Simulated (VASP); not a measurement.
# Cd2SO (P3m1) in VASP: notebook

Cd2SO is run at these levels: PBE; tasks: single point.

All numbers are computed with VASP 6.6.1; they aren't measurements. Logs are shortened: lines on timing, memory, paths and dates and some standing lists are left out, and cuts for length are marked.

### Step 1. The cell of the first run

It takes space group P3m1 (No. 156, trigonal). Conventional cell: a = 3.859 Å, b = 3.859 Å, c = 6.353 Å, α = 90.00°, β = 90.00°, γ = 120.00°. O (site symmetry 3m) has 4 Cd at 2.18 to 2.30 Å within 2.9 Å. Within 3.3 Å of S (site symmetry 3m) lie 4 Cd at 2.48 to 2.54 Å. Cd (site symmetry 3m) has 1 O at 2.18 Å and 3 S at 2.48 Å within 2.9 Å. Cd (site symmetry 3m) has 3 O at 2.30 Å and 1 S at 2.54 Å within 3.0 Å.

### Step 2. Single point, PBE

Contents of INCAR:

```
SYSTEM = Cd2SO
  PREC = Accurate
  ENCUT = 600
  EDIFF = 1E-6
  ISMEAR = -1
  SIGMA = 0.2
  LREAL = .FALSE.
  LASPH = .TRUE.
  NELM = 120
  ALGO = Normal
  ISIF = 2
  LWAVE = .FALSE.
  LCHARG = .TRUE.
  GGA = PE
  LELF = .TRUE.
  LVHAR = .TRUE.
  NBANDS = 26
  GGA_COMPAT = .FALSE.
```

Contents of KPOINTS:

```
Automatic mesh
0
G
  6 6 4
  0 0 0
```

Contents of POSCAR:

```
Cd2SO
1.0
    3.8592867240      0.0000000000      0.0000000000
   -1.9296433620      3.3422403435      0.0000000000
    0.0000000000      0.0000000000      6.3534433022
O S Cd
1 1 2
Direct
    0.6666666667      0.3333333333      0.0049300252
    0.3333333333      0.6666666667      0.4914436408
    0.6666666667      0.3333333333      0.6613578965
    0.3333333333      0.6666666667      0.0922684375
```

Potentials or basis: VASP PAW PBE potentials, release 64 (O, S, Cd).

On the command line:

```sh
> cat potpaw_PBE.64/O/POTCAR potpaw_PBE.64/S/POTCAR potpaw_PBE.64/Cd/POTCAR > POTCAR
> mpirun -np 1 vasp_std > vasp.out
```

OUTCAR:

```text
SYSTEM = Cd2SO
   PREC = Accurate
   ENCUT = 600
   EDIFF = 1E-6
   ISMEAR = -1
   LREAL = .FALSE.
   LASPH = .TRUE.
   NELM = 120
   ISIF = 2
   GGA = PE

 ion  position               nearest neighbor table
   1  0.667  0.333  0.005-   3 2.18   4 2.30   4 2.30   4 2.30
   2  0.333  0.667  0.491-   3 2.48   3 2.48   3 2.48   4 2.54
   3  0.667  0.333  0.661-   1 2.18   2 2.48   2 2.48   2 2.48   4 3.53   4 3.53   4 3.53
   4  0.333  0.667  0.092-   1 2.30   1 2.30   1 2.30   2 2.54   3 3.53   3 3.53   3 3.53

  LATTYP: Found a hexagonal cell.
 ALAT       =     3.8592867240
 C/A-ratio  =     1.6462739767

  Lattice vectors:

 A1 = (   3.8592867240,   0.0000000000,   0.0000000000)
 A2 = (  -1.9296433620,   3.3422403435,   0.0000000000)
 A3 = (   0.0000000000,   0.0000000000,   6.3534433022)

Analysis of symmetry for initial positions (statically):
=====================================================================
 Subroutine PRICEL returns:
 Original cell was already a primitive cell.

 Routine SETGRP: Setting up the symmetry group for a
 hexagonal supercell.

 Subroutine GETGRP returns: Found  6 space group operations
 (whereof  6 operations were pure point group operations)
 out of a pool of 24 trial point group operations.

The static configuration has the point symmetry C_3v.

Analysis of symmetry for dynamics (positions and initial velocities):
=====================================================================
 Subroutine PRICEL returns:
 Original cell was already a primitive cell.

 Routine SETGRP: Setting up the symmetry group for a
 hexagonal supercell.

 Subroutine GETGRP returns: Found  6 space group operations
 (whereof  6 operations were pure point group operations)
 out of a pool of 24 trial point group operations.

The dynamic configuration has the point symmetry C_3v.

 Subroutine INISYM returns: Found  6 space group operations
 (whereof  6 operations are pure point group operations),
 and found     1 'primitive' translations

----------------------------------------------------------------------------------------

                                     Primitive cell

  volume of cell :      81.9509

  direct lattice vectors                    reciprocal lattice vectors
     3.859286724  0.000000000  0.000000000     0.259115239  0.149600253  0.000000000
[... 85 lines left out ...]
   LSORBIT =      F    spin-orbit coupling
   LASPH  =      T    aspherical Exc in radial PAW
   ENCUT  =  600.0 eV  44.10 Ry    6.64 a.u.   7.71  7.71 12.69*2*pi/ulx,y,z
   NELM   =    120;   NELMIN=  2; NELMDL= -5     # of ELM steps
   EDIFF  = 0.1E-05   stopping-criterion for ELM
   LREAL  =      F    real-space projection
   EDIFFG = 0.1E-04   stopping-criterion for IOM
   NSW    =      0    number of steps for IOM
   IBRION =     -1    ionic relax: 0-MD 1-quasi-New 2-CG
   NFREE  =      0    steps in history (QN), initial steepest desc. (CG)
   ISIF   =      2    stress and relaxation
   ISYM   =      2    0-nonsym 1-usesym 2-fastsym
   POTIM  = 0.5000    time-step for ionic-motion
   TEBEG  =    0.0;   TEEND  =   0.0 temperature during run
   PSTRESS=    0.0 pullay stress
   NELECT =      36.0000    total number of electrons
   NUPDOWN=      -1.0000    fix difference up-down
   EMIN   =  10.00;   EMAX   =-10.00  energy-range for DOS
   EFERMI =   0.00;   METHOD = LEGACY
   ISMEAR =    -1;   SIGMA  =   0.20  broadening in eV -4-tet -1-fermi 0-gaus
   EFERMI_NEDOS =   21; number of points for ismear=-14 and -15
   IALGO  =     38    algorithm
   IMIX   =      4    mixing-type and parameters
     AMIX     =   0.40;   BMIX     =  1.00
     AMIX_MAG =   1.60;   BMIX_MAG =  1.00
  volume/ion in A,a.u.               =      20.49       138.26
  Fermi-wavevector in a.u.,A,eV,Ry     =   1.244489  2.351743 21.072060  1.548753
  Thomas-Fermi vector in A             =   2.378753
   LORBIT       =      0    0 simple, 1 ext, 2 COOP (PROOUT), +10 PAW based schemes
   GGA     = PE    functional components
   LHFCALC =     F    Hartree Fock is set to
   AEXX    =    0.0000 exact exchange contribution
   IVDW    =     0    specifies the selected vdW correction
   LEPSILON=     F    determine dielectric tensor
   LRPA    =     F    only Hartree local field effects (RPA)
 non-spin polarized calculation
  energy-cutoff  :      600.00
  volume of cell :       81.95
 maximum number of plane-waves:      2756
 NGX is ok and might be reduce to    32
   NGX = 15   NGY = 15   NGZ = 25

 number of electron      36.0000000 magnetization

 Free energy of the ion-electron system (eV)
  ---------------------------------------------------
  ext. energy  EPLUGINS =         0.00000000
  ---------------------------------------------------
  free energy    TOTEN  =       -13.50941039 eV

  energy without entropy =      -13.47625393  energy(sigma->0) =      -13.49283216

 E-fermi :   1.7112     XC(G=0):  -9.5973

 val. band max:        1.3346657376   @ k =   0.0000   0.0000   0.0000
 cond. band min:       2.0628096259   @ k =   0.0000   0.0000   0.2500
 fundamental gap:      0.7281438882
 Fermi energy:         1.7111791748

 k-point     1 :       0.0000    0.0000    0.0000
  band No.  band energies     occupation
      1     -15.7301      2.00000
      2     -11.1822      2.00000
      3      -6.4458      2.00000
      4      -6.4458      2.00000
      5      -6.4360      2.00000
      6      -6.2987      2.00000
[... 685 lines left out ...]
     25      11.2975      0.00000
     26      12.0738      0.00000

------------------------ aborting loop because EDIFF is reached ----------------------------------------

  FORCE on cell =-STRESS in cart. coord.  units (eV):
  Direction    XX          YY          ZZ          XY          YZ          ZX
  --------------------------------------------------------------------------------------
  -------------------------------------------------------------------------------------
  Total        1.3960863      1.3960863      1.6414939      0.0000000      0.0000000      0.0000000
  in kB       27.2941114     27.2941114     32.0919411      0.0000000      0.0000000      0.0000000
  external PRESSURE =      28.8933879 kB  Pullay stress =       0.0000000 kB

 VOLUME and BASIS-vectors are now :
 -----------------------------------------------------------------------------
  energy-cutoff  :      600.00
  volume of cell :       81.95
      direct lattice vectors                 reciprocal lattice vectors
     3.859286724  0.000000000  0.000000000     0.259115239  0.149600253  0.000000000
    -1.929643362  3.342240343  0.000000000     0.000000000  0.299200505  0.000000000
     0.000000000  0.000000000  6.353443302     0.000000000  0.000000000  0.157394967

 POSITION                                       TOTAL-FORCE (eV/Angst)
 -----------------------------------------------------------------------------------
      1.92964      1.11408      0.03132        -0.000000     -0.000000      0.105985
     -0.00000      2.22816      3.12236         0.000000      0.000000     -0.050840
      1.92964      1.11408      4.20190         0.000000      0.000000     -0.099275
     -0.00000      2.22816      0.58622         0.000000      0.000000      0.044130
 -----------------------------------------------------------------------------------
    total drift:                               -0.000000      0.000000     -0.000171

  FREE ENERGIE OF THE ION-ELECTRON SYSTEM (eV)
  ---------------------------------------------------
  free  energy   TOTEN  =       -13.5094103917 eV

  energy  without entropy=      -13.4762539306  energy(sigma->0) =      -13.49283216
```

stdout:

```text
POSCAR found type information on POSCAR O S Cd
 POSCAR found :  3 types and       4 ions
 scaLAPACK will be used
 LDA part: xc-table for (Slater+PW92), standard interpolation
 POSCAR, INCAR and KPOINTS ok, starting setup
 FFT: planning ... GRIDC
 FFT: planning ... GRID_SOFT
 FFT: planning ... GRID
 WAVECAR not read
 entering main loop
```

Wall time 65 s (1 thread of Intel Xeon (Emerald Rapids), shared host); peak memory 0.25 GiB.

Results:

* Free energy: -13.5094 eV
* Pressure: 2.9 GPa
* Largest force: 0.106 eV/Å
* Band gap on the k mesh: zero (filled and empty bands touch)

Forces in eV/Å, atoms in the order of the input:
```
O    0.000  0.000  0.106
S    0.000  0.000 -0.051
Cd   0.000  0.000 -0.099
Cd   0.000  0.000  0.044
```

Caveat: semilocal functionals underestimate gaps, and a narrow one can read as zero.

(Part 1 of 2 ends here.)

The gap in the log of VASP goes by the Fermi energy; the results here count the filled bands.